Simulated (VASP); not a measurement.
A convergence study with VASP on CaF$_{2}$ (fluorite): a few settings are varied, all else stays as given below, so the limit is that of these other settings. The cell's lengths are 1 % over those of the tabulated start and one atom is moved, so it is off equilibrium.

```
CELL_PARAMETERS angstrom
      0.00000     2.75730     2.75730
      2.75730     0.00000     2.75730
      2.75730     2.75730     0.00000
ATOMIC_POSITIONS crystal
  Ca 0.00000 0.00000 0.00000
  F  0.25000 0.25000 0.25000
  F  0.73901 0.76099 0.76099
```

Calculation: PBE GGA, VASP's PBE PAW potentials (set 64) (plane waves; VASP). The last row used: 700 eV cut-off, 6×6×6 Γ-centred mesh, Gaussian smearing of 0.050 eV, potentials Ca_sv F.

```
setting                      E (eV/atom)  pressure (GPa)  largest force (eV/Å)  electronic steps
---------------------------  -----------  --------------  --------------------  ----------------
ALGO = Normal, EDIFF = 1E-2      -5.7804           -0.73                 0.262                 9
ALGO = Normal, EDIFF = 1E-3      -5.7807           -0.27                 0.258                10
ALGO = Normal, EDIFF = 1E-4      -5.7807           -0.09                 0.260                11
ALGO = Normal, EDIFF = 1E-5      -5.7807           -0.08                 0.259                12
ALGO = Normal, EDIFF = 1E-6      -5.7807            0.01                 0.259                13
ALGO = Normal, EDIFF = 1E-8      -5.7807           -0.02                 0.259                16
ALGO = Normal, EDIFF = 1E-9      -5.7807           -0.02                 0.259                20
ALGO = Fast, EDIFF = 1E-2        -5.7789            2.62                 0.258                 9
ALGO = Fast, EDIFF = 1E-3        -5.7800            1.44                 0.259                11
ALGO = Fast, EDIFF = 1E-4        -5.7807           -0.34                 0.259                16
ALGO = Fast, EDIFF = 1E-5        -5.7807            0.01                 0.259                18
ALGO = Fast, EDIFF = 1E-6        -5.7807           -0.02                 0.259                21
ALGO = Fast, EDIFF = 1E-7        -5.7807           -0.03                 0.259                24
ALGO = Fast, EDIFF = 1E-8        -5.7807           -0.04                 0.259                28
ALGO = Fast, EDIFF = 1E-9        -5.7807           -0.02                 0.259                44
ALGO = All, EDIFF = 1E-2         -5.7797            0.70                 0.249                11
ALGO = All, EDIFF = 1E-3         -5.7804            0.02                 0.262                13
ALGO = All, EDIFF = 1E-4         -5.7807            0.02                 0.261                16
ALGO = All, EDIFF = 1E-5         -5.7807            0.00                 0.259                19
ALGO = All, EDIFF = 1E-6         -5.7807           -0.01                 0.259                24
ALGO = All, EDIFF = 1E-7         -5.7807           -0.03                 0.259                29
ALGO = All, EDIFF = 1E-8         -5.7807           -0.02                 0.259                34
ALGO = All, EDIFF = 1E-9         -5.7807           -0.02                 0.259                48
```

Left out are rungs that failed or repeat a setting and relaxations that didn't move; long series are thinned to 24 rows.

The compound is CaF2 in the fluorite structure. The cell was not relaxed at this level, it is distorted from the ideal structure.
